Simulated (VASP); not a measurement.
All values below come from RPBE GGA, VASP's PBE PAW potentials (set 64) (plane waves; VASP 6.6.1).

A VASP calculation is set up with these files.

INCAR:
```
SYSTEM = PtTe2
PREC = Accurate
ENCUT = 520
EDIFF = 1E-7
NELM = 100
ALGO = Normal
LREAL = .FALSE.
LASPH = .TRUE.
ISMEAR = 1
SIGMA = 0.1
GGA = RP
LMAXMIX = 6
LWAVE = .FALSE.
LCHARG = .FALSE.
ISIF = 4
IBRION = 2
NSW = 30
EDIFFG = -0.01
```

**KPOINTS**
```
Automatic mesh
0
Gamma
9 9 6
0 0 0
```

**POSCAR**
```
PtTe2
1.0
  2.0087888947  -3.4793240386   0.0000000000
  2.0087888947   3.4793240386   0.0000000000
  0.0000000000   0.0000000000   5.5592718206
Te Pt
2 1
Direct
  0.3333330000   0.6666670000   0.2411895579
  0.6666670000   0.3333330000   0.7588104421
  0.0000000000   0.0000000000   0.0000000000
```

POTCAR, in this order: Te Pt (PBE.64 set). Program: vasp_std.

What VASP printed:

**OUTCAR**
```
 ion  position               nearest neighbor table
   1  0.333  0.667  0.241-   3 2.68   3 2.68   3 2.68   2 3.55   2 3.55   2 3.55
   2  0.667  0.333  0.759-   3 2.68   3 2.68   3 2.68   1 3.55   1 3.55   1 3.55
   3  0.000  0.000  0.000-   1 2.68   2 2.68   2 2.68   1 2.68   2 2.68   1 2.68
  LATTYP: Found a hexagonal cell.
 ALAT       =     4.0175774528
 C/A-ratio  =     1.3837373108
 Subroutine PRICEL returns:
 Original cell was already a primitive cell.
 Subroutine GETGRP returns: Found 12 space group operations
The static configuration has the point symmetry D_3d.
The dynamic configuration has the point symmetry D_3d.
 Subroutine INISYM returns: Found 12 space group operations
 Subroutine IBZKPT returns following result:
 Found     62 irreducible k-points:

 Following reciprocal coordinates:
            Coordinates               Weight
  0.000000  0.000000  0.000000      1.000000
  0.111111  0.000000  0.000000      6.000000
  0.222222  0.000000  0.000000      6.000000
  0.333333 -0.000000  0.000000      6.000000
  0.444444  0.000000  0.000000      6.000000
  0.111111  0.111111  0.000000      6.000000
  0.222222  0.111111  0.000000     12.000000
  0.333333  0.111111  0.000000     12.000000
  0.444444  0.111111  0.000000      6.000000
  0.222222  0.222222  0.000000      6.000000
  0.333333  0.222222  0.000000     12.000000
  0.333333  0.333333  0.000000      2.000000
  0.000000  0.000000  0.166667      2.000000
  0.111111  0.000000  0.166667      6.000000
  0.000000  0.111111  0.166667      6.000000
  0.222222  0.000000  0.166667      6.000000
  0.000000  0.222222  0.166667      6.000000
  0.333333 -0.000000  0.166667      6.000000
 -0.000000  0.333333  0.166667      6.000000
  0.444444  0.000000  0.166667      6.000000
  0.000000  0.444444  0.166667      6.000000
  0.111111  0.111111  0.166667     12.000000
  0.222222  0.111111  0.166667     12.000000
 -0.111111  0.333333  0.166667     12.000000
  0.333333  0.111111  0.166667     12.000000
 -0.111111  0.444444  0.166667     12.000000
  0.444444  0.111111  0.166667     12.000000
  0.222222  0.222222  0.166667     12.000000
  0.333333  0.222222  0.166667     12.000000
 -0.222222 -0.444444  0.166667     12.000000
  0.333333  0.333333  0.166667      4.000000
  0.000000  0.000000  0.333333      2.000000
  0.111111  0.000000  0.333333      6.000000
  0.000000  0.111111  0.333333      6.000000
  0.222222  0.000000  0.333333      6.000000
  0.000000  0.222222  0.333333      6.000000
  0.333333 -0.000000  0.333333      6.000000
 -0.000000  0.333333  0.333333      6.000000
  0.444444  0.000000  0.333333      6.000000
  0.000000  0.444444  0.333333      6.000000
   k-points           NKPTS =     62   k-points in BZ     NKDIM =     62   number of bands    NBANDS=     15
   number of dos      NEDOS =    301   number of ions     NIONS =      3
   total plane-waves  NPLWV =  37800
   dimension x,y,z NGX =    30 NGY =   30 NGZ =   42
   dimension x,y,z NGXF=    60 NGYF=   60 NGZF=   84
   ions per type =               2   1
   PREC   = accura    normal or accurate (medium, high low for compatibility)
   ISTART =      0    job   : 0-new  1-cont  2-samecut
   ICHARG =      2    charge: 1-file 2-atom 10-const
   ISPIN  =      1    spin polarized calculation?
   LNONCOLLINEAR =      F non collinear calculations
   LSORBIT =      F    spin-orbit coupling
   INIWAV =      1    electr: 0-lowe 1-rand  2-diag
   ENCUT  =  520.0 eV  38.22 Ry    6.18 a.u.   7.47  7.47 10.34*2*pi/ulx,y,z
   NELM   =    100;   NELMIN=  2; NELMDL= -5     # of ELM steps
   EDIFF  = 0.1E-06   stopping-criterion for ELM
   LREAL  =      F    real-space projection
...
```

File OSZICAR:
```
       N       E                     dE             d eps       ncg     rms          rms(c)
DAV:   1     0.112252244549E+03    0.11225E+03   -0.92718E+03  1860   0.124E+03
DAV:   2    -0.762525350360E+01   -0.11988E+03   -0.11705E+03  2357   0.216E+02
DAV:   3    -0.123967816991E+02   -0.47715E+01   -0.47404E+01  2329   0.459E+01
DAV:   4    -0.124671036746E+02   -0.70322E-01   -0.70305E-01  2713   0.584E+00
DAV:   5    -0.124675005547E+02   -0.39688E-03   -0.39688E-03  2399   0.387E-01    0.130E+01
DAV:   6    -0.122270165682E+02    0.24048E+00   -0.22858E+00  1895   0.144E+01    0.871E+00
DAV:   7    -0.121336536296E+02    0.93363E-01   -0.56670E-01  1909   0.777E+00    0.378E+00
DAV:   8    -0.121131650961E+02    0.20489E-01   -0.61312E-02  2035   0.228E+00    0.781E-01
DAV:   9    -0.121114131730E+02    0.17519E-02   -0.12515E-02  2217   0.108E+00    0.263E-01
DAV:  10    -0.121118358617E+02   -0.42269E-03   -0.16240E-03  2189   0.306E-01    0.120E-01
DAV:  11    -0.121118439027E+02   -0.80410E-05   -0.11370E-04  2399   0.101E-01    0.725E-02
DAV:  12    -0.121118529212E+02   -0.90185E-05   -0.21130E-05  2105   0.342E-02    0.380E-02
DAV:  13    -0.121118572619E+02   -0.43407E-05   -0.17772E-05  2189   0.313E-02    0.638E-03
DAV:  14    -0.121118577139E+02   -0.45194E-06   -0.18931E-06  2350   0.100E-02    0.232E-03
DAV:  15    -0.121118580178E+02   -0.30394E-06   -0.52029E-07  2133   0.469E-03    0.149E-03
DAV:  16    -0.121118580692E+02   -0.51362E-07   -0.44275E-08  1701   0.173E-03
   1 F= -.12111858E+02 E0= -.12111423E+02  d E =-.121119E+02
       N       E                     dE             d eps       ncg     rms          rms(c)
DAV:   1    -0.121600243910E+02   -0.48166E-01   -0.23310E+00  1888   0.946E+00    0.135E+00
DAV:   2    -0.121564520464E+02    0.35723E-02   -0.69537E-02  2028   0.193E+00    0.463E-01
DAV:   3    -0.121547892922E+02    0.16628E-02   -0.38877E-03  2333   0.525E-01    0.260E-01
DAV:   4    -0.121542769858E+02    0.51231E-03   -0.19469E-03  2014   0.318E-01    0.163E-01
DAV:   5    -0.121542607210E+02    0.16265E-04   -0.30103E-04  2077   0.156E-01    0.454E-02
DAV:   6    -0.121542630261E+02   -0.23051E-05   -0.33504E-05  2113   0.454E-02    0.211E-02
DAV:   7    -0.121542621075E+02    0.91863E-06   -0.41828E-06  2259   0.175E-02    0.264E-03
DAV:   8    -0.121542622779E+02   -0.17040E-06   -0.28277E-07  2055   0.406E-03    0.374E-03
DAV:   9    -0.121542621525E+02    0.12541E-06   -0.10667E-07  1513   0.249E-03    0.811E-04
DAV:  10    -0.121542621933E+02   -0.40872E-07   -0.77177E-09  1049   0.798E-04
   2 F= -.12154262E+02 E0= -.12153917E+02  d E =-.424041E-01
       N       E                     dE             d eps       ncg     rms          rms(c)
DAV:   1    -0.121970102566E+02   -0.42748E-01   -0.14171E+01  1902   0.233E+01    0.278E+00
DAV:   2    -0.121808708542E+02    0.16139E-01   -0.42621E-01  2028   0.450E+00    0.101E+00
DAV:   3    -0.121709600651E+02    0.99108E-02   -0.23444E-02  2299   0.121E+00    0.596E-01
DAV:   4    -0.121685772815E+02    0.23828E-02   -0.99374E-03  2085   0.740E-01    0.332E-01
DAV:   5    -0.121685258580E+02    0.51423E-04   -0.17980E-03  1923   0.379E-01    0.104E-01
DAV:   6    -0.121685475924E+02   -0.21734E-04   -0.19497E-04  2162   0.112E-01    0.459E-02
DAV:   7    -0.121685472303E+02    0.36211E-06   -0.21501E-05  2093   0.360E-02    0.943E-03
DAV:   8    -0.121685476412E+02   -0.41091E-06   -0.36293E-06  2063   0.135E-02    0.738E-03
DAV:   9    -0.121685476312E+02    0.10018E-07   -0.31762E-07  2077   0.423E-03
   3 F= -.12168548E+02 E0= -.12168353E+02  d E =-.566896E-01
       N       E                     dE             d eps       ncg     rms          rms(c)
DAV:   1    -0.121805448754E+02   -0.11997E-01   -0.20321E+00  1888   0.900E+00    0.113E+00
DAV:   2    -0.121796486755E+02    0.89620E-03   -0.57082E-02  2035   0.163E+00    0.420E-01
DAV:   3    -0.121783674640E+02    0.12812E-02   -0.22421E-03  2462   0.364E-01    0.253E-01
DAV:   4    -0.121779582683E+02    0.40920E-03   -0.14814E-03  2056   0.281E-01    0.104E-01
DAV:   5    -0.121779714703E+02   -0.13202E-04   -0.18174E-04  2007   0.109E-01    0.372E-02
DAV:   6    -0.121779780913E+02   -0.66210E-05   -0.21608E-05  2157   0.382E-02    0.170E-02
DAV:   7    -0.121779792557E+02   -0.11644E-05   -0.20588E-06  2105   0.121E-02    0.158E-03
DAV:   8    -0.121779791402E+02    0.11546E-06   -0.74837E-08  1609   0.209E-03    0.144E-03
DAV:   9    -0.121779792748E+02   -0.13453E-06   -0.48431E-08  1371   0.175E-03    0.371E-04
DAV:  10    -0.121779792661E+02    0.86602E-08   -0.40532E-09   979   0.514E-04
   4 F= -.12177979E+02 E0= -.12177791E+02  d E =-.661212E-01
       N       E                     dE             d eps       ncg     rms          rms(c)
DAV:   1    -0.121859882708E+02   -0.80090E-02   -0.34672E-01  1916   0.422E+00    0.498E-01
DAV:   2    -0.121816475966E+02    0.43407E-02   -0.13202E-02  2063   0.903E-01    0.269E-01
DAV:   3    -0.121807779378E+02    0.86966E-03   -0.20178E-03  2175   0.401E-01    0.124E-01
DAV:   4    -0.121805140043E+02    0.26393E-03   -0.82445E-04  2175   0.218E-01    0.899E-02
DAV:   5    -0.121805101638E+02    0.38405E-05   -0.96227E-05  2042   0.780E-02    0.162E-02
DAV:   6    -0.121805119357E+02   -0.17719E-05   -0.71507E-06  2298   0.201E-02    0.965E-03
DAV:   7    -0.121805123785E+02   -0.44279E-06   -0.13307E-06  2063   0.956E-03    0.481E-03
DAV:   8    -0.121805123600E+02    0.18530E-07   -0.15071E-07  1794   0.298E-03
   5 F= -.12180512E+02 E0= -.12180287E+02  d E =-.253309E-02
       N       E                     dE             d eps       ncg     rms          rms(c)
DAV:   1    -0.121824853911E+02   -0.19730E-02   -0.10171E-01  1909   0.229E+00    0.272E-01
DAV:   2    -0.121811982024E+02    0.12872E-02   -0.39402E-03  2063   0.494E-01    0.149E-01
DAV:   3    -0.121809408655E+02    0.25734E-03   -0.59658E-04  2168   0.218E-01    0.678E-02
DAV:   4    -0.121808616151E+02    0.79250E-04   -0.24819E-04  2189   0.119E-01    0.496E-02
DAV:   5    -0.121808604050E+02    0.12101E-05   -0.28575E-05  2021   0.426E-02    0.887E-03
DAV:   6    -0.121808608821E+02   -0.47711E-06   -0.21634E-06  2284   0.110E-02    0.528E-03
DAV:   7    -0.121808609454E+02   -0.63353E-07   -0.38636E-07  1994   0.513E-03
   6 F= -.12180861E+02 E0= -.12180622E+02  d E =-.288168E-02
```

File OUTCAR:
```
------------------------ aborting loop because EDIFF is reached ----------------------------------------
  FORCE on cell =-STRESS in cart. coord.  units (eV):
  Direction    XX          YY          ZZ          XY          YZ          ZX
  --------------------------------------------------------------------------------------
  Total        0.6478407      0.6478405      0.6499402     -0.0000000      0.0000000     -0.0000000
  in kB       13.3567785     13.3567745     13.4000647     -0.0000000      0.0000000     -0.0000000
  external PRESSURE =      13.3712059 kB  Pullay stress =       0.0000000 kB
  volume of cell :       77.71
      direct lattice vectors                 reciprocal lattice vectors
     2.047742607 -3.546793706  0.000000000     0.244171312 -0.140972394  0.000000000
     2.047742607  3.546793706 -0.000000000     0.244171312  0.140972394 -0.000000000
     0.000000000  0.000000000  5.349778363    -0.000000000  0.000000000  0.186923632
  FREE ENERGIE OF THE ION-ELECTRON SYSTEM (eV)
  ---------------------------------------------------
  free  energy   TOTEN  =       -12.1808609454 eV

  energy  without entropy=      -12.1801446186  energy(sigma->0) =      -12.18062217

 reached required accuracy - stopping structural energy minimisation
```
(Selected blocks of OUTCAR.)

### CONTCAR
```
PtTe2
   1.00000000000000
     2.0477426074314375   -3.5467937059947952    0.0000000000000001
     2.0477426074314375    3.5467937059947952   -0.0000000000000000
     0.0000000000000000    0.0000000000000000    5.3497783628677382
  Te              Pt
     2     1
Direct
     0.3333330000000032    0.6666669999999968    0.2551846724733796
     0.6666669999999968    0.3333330000000032    0.7448153275266205
     0.0000000000000000    0.0000000000000000    0.0000000000000000
```

The compound is PtTe2 in the 1T layered structure. This cell is one point of a volume scan, at 0.94 of the reference volume. Symmetry was kept, so distortions that lower it aren't found.
